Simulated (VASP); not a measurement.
A convergence study with VASP on YN (rock salt): a few settings are varied, all else stays as given below, so the limit is that of these other settings. The cell's lengths are 1 % over those of the tabulated start and one atom is moved, so it is off equilibrium.

```
YN
1.0
    0.00000     2.46440     2.46440
    2.46440     0.00000     2.46440
    2.46440     2.46440     0.00000
Y N
1 1
Direct
  0.00000   0.00000   0.00000
  0.48770   0.51229   0.51230
```

Calculation: PBE GGA, VASP's PBE PAW potentials (set 64) (plane waves; VASP). The last row used: ADDGRID = .TRUE., 600 eV cut-off, 10×10×10 Γ-centred mesh, Gaussian smearing of 0.050 eV, potentials Y_sv N.

Gaps are read on the run's mesh, which can miss a band edge.

```
setting                                         E (eV/atom)  pressure (GPa)  largest force (eV/Å)  gap on the mesh (eV)  plane waves
----------------------------------------------  -----------  --------------  --------------------  --------------------  -----------
ADDGRID = unset, ENCUT = 300, PREC = Low            -9.1129          -16.34                 0.072                 0.231          364
ADDGRID = unset, ENCUT = 300, PREC = Normal         -9.1128          -16.34                 0.072                 0.231          364
ADDGRID = .TRUE., ENCUT = 300, PREC = Normal        -9.1128          -16.34                 0.072                 0.231          364
ADDGRID = .TRUE., ENCUT = 300, PREC = Accurate      -9.1119          -16.34                 0.072                 0.231          364
ADDGRID = unset, ENCUT = 400, PREC = Low            -9.1150           -4.45                 0.087                 0.259          552
ADDGRID = unset, ENCUT = 400, PREC = Normal         -9.1149           -4.45                 0.087                 0.258          552
ADDGRID = .TRUE., ENCUT = 400, PREC = Normal        -9.1149           -4.46                 0.087                 0.258          552
ADDGRID = .TRUE., ENCUT = 400, PREC = Accurate      -9.1145           -4.48                 0.087                 0.259          552
ADDGRID = unset, ENCUT = 500, PREC = Low            -9.1120           -2.22                 0.085                 0.257          778
ADDGRID = unset, ENCUT = 500, PREC = Normal         -9.1119           -2.23                 0.085                 0.257          778
ADDGRID = .TRUE., ENCUT = 500, PREC = Normal        -9.1119           -2.23                 0.085                 0.257          778
ADDGRID = .TRUE., ENCUT = 500, PREC = Accurate      -9.1119           -2.23                 0.085                 0.257          778
ADDGRID = unset, ENCUT = 600, PREC = Low            -9.1126           -2.28                 0.085                 0.257         1010
ADDGRID = unset, ENCUT = 600, PREC = Normal         -9.1125           -2.29                 0.085                 0.257         1010
ADDGRID = .TRUE., ENCUT = 600, PREC = Normal        -9.1125           -2.29                 0.085                 0.257         1010
ADDGRID = .TRUE., ENCUT = 600, PREC = Accurate      -9.1125           -2.29                 0.085                 0.257         1010
```

Left out are rungs that failed or repeat a setting and relaxations that didn't move; long series are thinned to 24 rows.

The compound is YN in the rock salt structure. The cell was not relaxed at this level, it is distorted from the ideal structure.
